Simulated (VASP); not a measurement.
Data:

```
CELL_PARAMETERS angstrom
      3.78488     0.00000     0.00000
      0.00000     3.78488     0.00000
      0.00000     0.00000     3.78488
ATOMIC_POSITIONS crystal
  Sr 0.00000 0.00000 0.00000
  V  0.50000 0.50000 0.50000
  O  0.50000 0.00000 0.50000
  O  0.00000 0.50000 0.50000
  O  0.50000 0.50000 0.00000
```

Level of theory: PBE GGA, VASP's PBE PAW potentials (set 64) (plane waves; VASP). Run with 520 eV cut-off, 8×8×8 Γ-centred mesh, first-order Methfessel-Paxton smearing of 0.10 eV, potentials Sr_sv V_sv O.

Task: The job: SrVO3 (cubic perovskite), 5 atoms, PBE, static run, 520 eV, 8×8×8 Γ-centred mesh. Roughly how much core time does it take on a busy server core?

Result: About 60 core-seconds (one run on a shared machine, a rough figure). It had 35 irreducible k-points, 24 bands, up to 1492 plane waves and 17 electronic steps.

The compound is SrVO3 in the cubic perovskite structure. This cell is one point of a volume scan, at 0.94 of the reference volume.
